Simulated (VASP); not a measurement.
# F₂, excitations by TDDFT: which settings are enough?

F₂, molecule in box, 2 atoms in the cell. PBE0, TDDFT by the Casida equation; PAW potentials F (PBE set). VASP 6.6.1.

Wanted: first excitation within 0.05 eV.

Kernel: hybrid exchange.

POSCAR of the starting run:
```
F
1.0
   10.2000000000      0.0000000000      0.0000000000
    0.0000000000     10.2000000000      0.0000000000
    0.0000000000      0.0000000000     10.2000000000
F
2
Direct
    0.4427549000      0.5208235294      0.4710784314
    0.5572451000      0.4791764706      0.5289215686
```

The series start from Conduction bands in the pairs: 36; Valence bands in the pairs: 7; Vacuum around the molecule (Å): 9; Plane-wave cutoff (eV): 400. Each series keeps the choices made before it, and each single choice may use up half of a tolerance. Times cover all steps of a run.

## Conduction bands in the pairs

| Conduction bands in the pairs | First excitation (eV) | Time (s) |
|---|---|---|
| 4 | 4.674 | 34 |
| 12 | 4.644 | 34 |
| 24 | 4.643 | 34 |
| 36 (reference) | 4.635 | 34 |
| 60 | refused | 37 |
| 100 | refused | 40 |

VASP's message at the runs that stop: The number of conduction bands in the BSE kernel exeeds NBANDS.Reduce NBANDSV or redo the preceeding steps with larger NBANDS.

## Valence bands in the pairs

| Valence bands in the pairs | First excitation (eV) | Time (s) |
|---|---|---|
| 1 | 4.710 | 34 |
| 3 | 4.644 | 34 |
| 6 | 4.644 | 34 |
| 7 (reference) | 4.644 | 34 |

## Vacuum around the molecule (Å)

| Vacuum around the molecule (Å) | First excitation (eV) | Time (s) |
|---|---|---|
| 6 | 4.655 | 8.8 |
| 9 | 4.644 | 34 |
| 12 (reference) | 4.645 | 104 |

## Plane-wave cutoff (eV)

| Plane-wave cutoff (eV) | First excitation (eV) | Time (s) |
|---|---|---|
| 280 | 4.936 | 6.0 |
| 340 | 4.731 | 8.1 |
| 400 | 4.655 | 8.8 |
| 480 (reference) | 4.588 | 15 |

## Question

The rows run from the loosest to the tightest. For each series: choose the loosest value from which every tighter one stays within half of the tolerance.

## Answer

- Conduction bands in the pairs: 12
- Valence bands in the pairs: 3
- Vacuum around the molecule (Å): 6
- Plane-wave cutoff (eV): 480, the tightest run, since the next looser one is off by more than half of the tolerance (convergence isn't shown beyond it)

## All choices together

| Input | First excitation (eV) | Time (s) |
|---|---|---|
| one pair of orbitals (naive) | 4.739 | 34 |
| chosen settings | 4.588 | 15 |
| reference settings throughout | 4.619 | 125 |

The chosen settings stay within the tolerance of the reference run, but the reference itself isn't shown to be converged in: Plane-wave cutoff (eV).

## The input

INCAR.step1:
```
SYSTEM = F
PREC = Accurate ; ENCUT = 480
ISMEAR = 0 ; SIGMA = 0.02
EDIFF = 1E-5 ; LASPH = .True.
LWAVE = .True. ; LCHARG = .False.
NBANDS = 47
```

INCAR.step2:
```
SYSTEM = F
PREC = Accurate ; ENCUT = 480
ISMEAR = 0 ; SIGMA = 0.02
EDIFF = 1E-7 ; LASPH = .True.
LWAVE = .True. ; LCHARG = .False.
LOPTICS = .True. ; ALGO = Normal
NBANDS = 47 ; NEDOS = 2000
CSHIFT = 0.1 ; GGA = PE
LHFCALC = .True. ; AEXX = 0.25
ISTART = 1 ; PRECFOCK = Fast
HFRCUT = -1
```

INCAR.step3:
```
SYSTEM = F
PREC = Accurate ; ENCUT = 480
ISMEAR = 0 ; SIGMA = 0.02
EDIFF = 1E-7 ; LASPH = .True.
LWAVE = .False. ; LCHARG = .False.
ALGO = TDHF ; NBANDS = 48
NBANDSO = 3 ; NBANDSV = 12
IBSE = 2 ; NBSEEIG = 6
LHARTREE = .True. ; LADDER = .True.
LFXC = .True. ; ENCUTGW = 150
GGA = PE ; LHFCALC = .True.
AEXX = 0.25 ; ISTART = 1
PRECFOCK = Fast ; HFRCUT = -1
ANTIRES = 0 ; OMEGAMAX = 25
CSHIFT = 0.15 ; NOMEGA = 1000
```

KPOINTS:
```
k-points
0
Gamma
  1 1 1
```

POSCAR:
```
F
1.0
    7.2000000000      0.0000000000      0.0000000000
    0.0000000000      7.2000000000      0.0000000000
    0.0000000000      0.0000000000      7.2000000000
F
2
Direct
    0.4189027750      0.5295000000      0.4590277778
    0.5810972250      0.4705000000      0.5409722222
```

Commands (each step's output is kept before the next begins):
```
cat potpaw_PBE.64/F/POTCAR > POTCAR
cp INCAR.step1 INCAR
mpirun -np 4 vasp_gam > vasp.out
cp INCAR.step2 INCAR
mpirun -np 4 vasp_gam > vasp.out
cp INCAR.step3 INCAR
mpirun -np 4 vasp_gam > vasp.out
```

The chosen input took VASP 6.6.1 15 s on 4 cores (Intel Xeon 6975P-C (Granite Rapids)), a shared host.
